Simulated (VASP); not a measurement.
All values below come from HSE06 screened hybrid, VASP's PBE PAW potentials (set 64) (plane waves; VASP).

VASP ran on this input.

**KPOINTS**
```
Automatic mesh
0
Gamma
1 1 1
0 0 0
```

INCAR:
```
NELECT = 247.0
NELM = 50   ! most electronic steps
SYSTEM = In31P31
SIGMA = 0.05
LHFCALC = .True.
LMAXMIX = 4
GGA = PE
PREC = Normal
NELMIN = 4
ENCUT = 400
ISIF = 0
AEXX = 0.25
HFSCREEN = 0.2   ! 1/Angstrom
EDIFF = 1E-5   ! SCF stop (eV)
LREAL = Auto
LCHARG = .False.
ALGO = Normal   ! blocked Davidson
LASPH = .True.
LWAVE = .False.
LORBIT = 10
ISPIN = 2
MAGMOM = 62*0.0484
NUPDOWN = 3
ISMEAR = 0   ! Gaussian
ISYM = 0
PRECFOCK = Fast
```

File POSCAR:
```
In31P31
1
   11.9995217336     0.0000000000     0.0000000000
    0.0000000000    11.9995217336     0.0000000000
    0.0000000000     0.0000000000    11.9995217336
In P
31 31
Direct
  0.4997885974   0.0018251701   0.0010054950
  0.7500365840   0.2499029015   0.9988492828
  0.7501380318   0.9990099921   0.2501254391
  0.9995425122   0.0005078639   0.0003733120
  0.2501182853   0.2496974158   0.0007480579
  0.5000424450   0.5001472731   0.9981534557
  0.7503598793   0.7497122218   0.0008800363
  0.2500855252   0.0011138975   0.2499597167
  0.5036903290   0.2506451767   0.2508640313
  0.7494787302   0.4963216872   0.2508712524
  0.4999992112   0.9984210610   0.5002652755
  0.7492619645   0.2506511930   0.4964929792
  0.7501960807   0.0013215387   0.7494522887
  0.9986525251   0.5000379164   0.0009875198
  0.2497031812   0.7501071021   0.9999626054
  0.0007852240   0.2498499389   0.2497622780
  0.2512663721   0.5018366617   0.2528663941
  0.4984002997   0.7489135700   0.2527532296
  0.9986647135   0.0011458138   0.5001941119
  0.2521062475   0.2540159707   0.5025917263
  0.7471454014   0.7487301642   0.5023869512
  0.2498536929   0.0000388702   0.7501274413
  0.4970106064   0.2537541861   0.7480094271
  0.7470503645   0.5018611799   0.7488811414
  0.9985457797   0.7496040784   0.2501508889
  0.0015645178   0.5003496599   0.5002398856
  0.2515405825   0.7482476397   0.4979937228
  0.9986185086   0.2500590250   0.7495362136
  0.2523559921   0.4971392350   0.7470725354
  0.5013698014   0.7480272772   0.7481144552
  0.0000910754   0.7501886358   0.7500037983
  0.6273002025   0.1259525297   0.1259853431
  0.8740588921   0.3726296212   0.1258483230
  0.8741087431   0.1259588167   0.3724917253
  0.1251549041   0.1246661234   0.1246992972
  0.3775258601   0.3759095573   0.1271553339
  0.6241808443   0.6223812338   0.1270068541
  0.8752528633   0.8748780367   0.1246303995
  0.3772684886   0.1273567720   0.3759019854
  0.8723994219   0.6228005493   0.3760090032
  0.6235478830   0.1277355241   0.6228122855
  0.8725631169   0.3759464995   0.6226687827
  0.8752798562   0.1247109852   0.8749443832
  0.1250684967   0.6256795526   0.1243544321
  0.3742003945   0.8749553312   0.1241660385
  0.1254951314   0.3743598823   0.3745295151
  0.3761785490   0.6238818602   0.3779558184
  0.6259224147   0.8743763049   0.3748287597
  0.1252704889   0.1246327700   0.6254561475
  0.3771971931   0.3783940498   0.6228609253
  0.6219045030   0.6240747130   0.6238524204
  0.8750501596   0.8745664820   0.6254369622
  0.3747029486   0.1250539467   0.8741989106
  0.6249109864   0.3742561093   0.8738691423
  0.8754599024   0.6255147507   0.8746800647
  0.1246475742   0.8754625751   0.3747692181
  0.1259268916   0.6253795634   0.6249206314
  0.3741871002   0.8744477626   0.6246663938
  0.1246968912   0.3749441034   0.8754937488
  0.3740789761   0.6246466007   0.8749718123
  0.6255306951   0.8758935231   0.8760251500
  0.1252805655   0.8747505530   0.8749202437
```

POTCAR, in this order: In P (PBE.64 set). Program: vasp_gam. Read from the step before: WAVECAR.

What VASP printed:

OSZICAR:
```
       N       E                     dE             d eps       ncg     rms          rms(c)
DAV:   1    -0.303696897118E+03   -0.30370E+03   -0.14622E+01   628   0.702E+00    0.121E+01
DAV:   2    -0.303917151895E+03   -0.22025E+00   -0.95784E-01   734   0.146E+00    0.824E+00
DAV:   3    -0.303888221490E+03    0.28930E-01   -0.12948E-01   723   0.547E-01    0.486E+00
DAV:   4    -0.303870830807E+03    0.17391E-01   -0.47101E-02   720   0.333E-01    0.270E+00
DAV:   5    -0.303864289504E+03    0.65413E-02   -0.12158E-02   752   0.163E-01    0.146E+00
DAV:   6    -0.303861831477E+03    0.24580E-02   -0.30215E-03   755   0.815E-02    0.783E-01
DAV:   7    -0.303861028220E+03    0.80326E-03   -0.11371E-03   728   0.485E-02    0.415E-01
DAV:   8    -0.303860780203E+03    0.24802E-03   -0.45120E-04   718   0.320E-02    0.213E-01
DAV:   9    -0.303860717730E+03    0.62473E-04   -0.20200E-04   728   0.219E-02    0.106E-01
DAV:  10    -0.303860709723E+03    0.80074E-05   -0.76071E-05   702   0.132E-02
   1 F= -.30386071E+03 E0= -.30386071E+03  d E =-.385102E-10  mag=     3.0000
```

OUTCAR:
```
------------------------ aborting loop because EDIFF is reached ----------------------------------------
  volume of cell :     1727.79
      direct lattice vectors                 reciprocal lattice vectors
    11.999521734  0.000000000  0.000000000     0.083336655  0.000000000  0.000000000
     0.000000000 11.999521734  0.000000000     0.000000000  0.083336655  0.000000000
     0.000000000  0.000000000 11.999521734     0.000000000  0.000000000  0.083336655
  FREE ENERGIE OF THE ION-ELECTRON SYSTEM (eV)
  ---------------------------------------------------
  free  energy   TOTEN  =      -303.8607097229 eV

  energy  without entropy=     -303.8607097229  energy(sigma->0) =     -303.86070972

  exchange ACFDT corr.  =         0.00000000  see jH, gK, PRB 81, 115126

 total charge

# of ion       s       p       d       tot
------------------------------------------
    1        1.185   1.388   0.227   2.799
    2        1.169   1.429   0.239   2.837
    3        1.170   1.432   0.240   2.842
    4        1.170   1.416   0.236   2.822
    5        1.176   1.386   0.228   2.790
    6        1.167   1.420   0.236   2.824
    7        1.177   1.389   0.229   2.794
    8        1.176   1.387   0.228   2.792
    9        1.224   1.181   0.173   2.579
   10        1.224   1.181   0.173   2.578
   11        1.167   1.415   0.235   2.817
   12        1.224   1.181   0.173   2.577
   13        1.176   1.385   0.227   2.788
   14        1.185   1.388   0.227   2.800
   15        1.171   1.427   0.239   2.837
   16        1.170   1.432   0.240   2.842
   17        1.171   1.399   0.230   2.801
   18        1.171   1.395   0.229   2.795
   19        1.184   1.385   0.226   2.795
   20        1.172   1.402   0.232   2.806
   21        1.173   1.410   0.233   2.816
   22        1.171   1.421   0.237   2.828
   23        1.174   1.415   0.235   2.823
   24        1.172   1.402   0.231   2.805
   25        1.176   1.386   0.228   2.789
   26        1.167   1.414   0.235   2.816
   27        1.177   1.423   0.236   2.836
   28        1.176   1.385   0.227   2.789
   29        1.177   1.413   0.233   2.823
   30        1.175   1.403   0.230   2.808
   31        1.170   1.419   0.236   2.825
   32        1.028   1.473   0.000   2.501
   33        1.028   1.473   0.000   2.501
   34        1.028   1.473   0.000   2.501
   35        1.022   1.483   0.000   2.505
   36        1.027   1.464   0.000   2.491
   37        1.027   1.464   0.000   2.491
   38        1.022   1.483   0.000   2.505
   39        1.027   1.464   0.000   2.491
   40        1.027   1.466   0.000   2.492
   41        1.027   1.465   0.000   2.491
   42        1.027   1.466   0.000   2.492
   43        1.022   1.484   0.000   2.505
   44        1.027   1.469   0.000   2.496
   45        1.027   1.469   0.000   2.496
   46        1.018   1.484   0.000   2.502
   47        1.058   1.399   0.000   2.457
   48        1.018   1.485   0.000   2.503
   49        1.027   1.468   0.000   2.495
   50        1.057   1.406   0.000   2.463
   51        1.058   1.400   0.000   2.458
   52        1.027   1.471   0.000   2.498
   53        1.027   1.471   0.000   2.497
   54        1.018   1.485   0.000   2.503
   55        1.027   1.471   0.000   2.497
   56        1.034   1.459   0.000   2.493
   57        1.020   1.480   0.000   2.500
   58        1.020   1.480   0.000   2.500
   59        1.034   1.458   0.000   2.492
   60        1.020   1.479   0.000   2.499
   61        1.034   1.456   0.000   2.491
   62        1.021   1.480   0.000   2.501
--------------------------------------------------
tot         68.418  88.339   7.026 163.783

 magnetization (x)

# of ion       s       p       d       tot
------------------------------------------
    1       -0.005   0.011   0.008   0.014
    2       -0.003  -0.002   0.003  -0.002
    3       -0.003  -0.002   0.003  -0.002
    4        0.001   0.001   0.002   0.004
    5        0.003   0.002   0.002   0.007
    6       -0.000   0.001   0.001   0.001
    7        0.003   0.002   0.002   0.007
    8        0.003   0.002   0.002   0.007
    9        0.013   0.052   0.003   0.068
   10        0.013   0.052   0.003   0.068
   11       -0.000   0.001   0.001   0.001
   12        0.013   0.052   0.003   0.068
   13        0.003   0.002   0.002   0.007
   14       -0.005   0.011   0.008   0.014
   15       -0.001  -0.002   0.003  -0.001
   16       -0.003  -0.002   0.003  -0.002
   17       -0.007   0.006   0.010   0.010
   18       -0.007   0.007   0.010   0.010
   19       -0.005   0.011   0.008   0.014
   20       -0.006   0.007   0.010   0.010
   21       -0.007   0.007   0.010   0.011
   22       -0.001  -0.002   0.003  -0.001
   23       -0.006   0.007   0.010   0.011
...
```
(Selected blocks of OUTCAR.)

OUTCAR:
```
 val. band max:        2.5254660926   @ k =   0.0000   0.0000   0.0000

 cond. band min:       2.8905465781   @ k =   0.0000   0.0000   0.0000


 Fermi energy:         2.7925889448

 spin component 1

 k-point     1 :       0.0000    0.0000    0.0000
  band No.  band energies     occupation
      1      -9.6299      1.00000
      2      -8.8846      1.00000
      3      -8.8787      1.00000
      4      -8.8668      1.00000
      5      -8.8578      1.00000
      6      -8.8504      1.00000
      7      -8.7216      1.00000
      8      -8.3298      1.00000
      9      -8.3268      1.00000
     10      -8.3197      1.00000
     11      -8.3173      1.00000
     12      -8.3044      1.00000
     13      -8.2871      1.00000
     14      -8.2818      1.00000
     15      -8.2538      1.00000
     16      -8.2338      1.00000
     17      -8.2259      1.00000
     18      -8.2236      1.00000
     19      -8.1829      1.00000
     20      -8.1775      1.00000
     21      -8.1663      1.00000
     22      -8.0988      1.00000
     23      -7.7539      1.00000
     24      -7.6320      1.00000
     25      -7.6246      1.00000
     26      -7.5627      1.00000
     27      -7.5565      1.00000
     28      -7.5549      1.00000
     29      -7.5265      1.00000
     30      -7.4997      1.00000
     31      -7.4972      1.00000
     32      -3.3871      1.00000
     33      -3.3398      1.00000
     34      -3.3358      1.00000
     35      -3.3070      1.00000
     36      -3.2210      1.00000
     37      -3.2041      1.00000
     38      -3.1981      1.00000
     39      -3.1657      1.00000
     40      -3.1618      1.00000
     41      -3.1474      1.00000
     42      -3.1027      1.00000
     43      -3.1004      1.00000
     44      -3.0074      1.00000
     45      -2.6068      1.00000
     46      -2.3913      1.00000
     47      -2.3754      1.00000
     48      -2.3716      1.00000
     49      -2.3653      1.00000
...
```

This is a static run: the ions were held fixed and the electronic steps converged, but the geometry isn't shown to be relaxed. NUPDOWN holds the total moment at 3 μB, a high-spin state; the low-spin state with one unpaired electron may lie lower and isn't compared here. The cell is charged, with a uniform compensating background. The supercell is sampled at Γ alone, which is coarse: total energies, pressure and levels can be off, energies of defects by several tenths of an eV. Unless said otherwise, spin-orbit coupling is left out, though it shifts the bands of the heavy elements here.

The cell is a supercell with a defect, built from InP (zinc blende): vac_In-vac_P, charge +1. The cell's shape comes from a PBE relaxation.
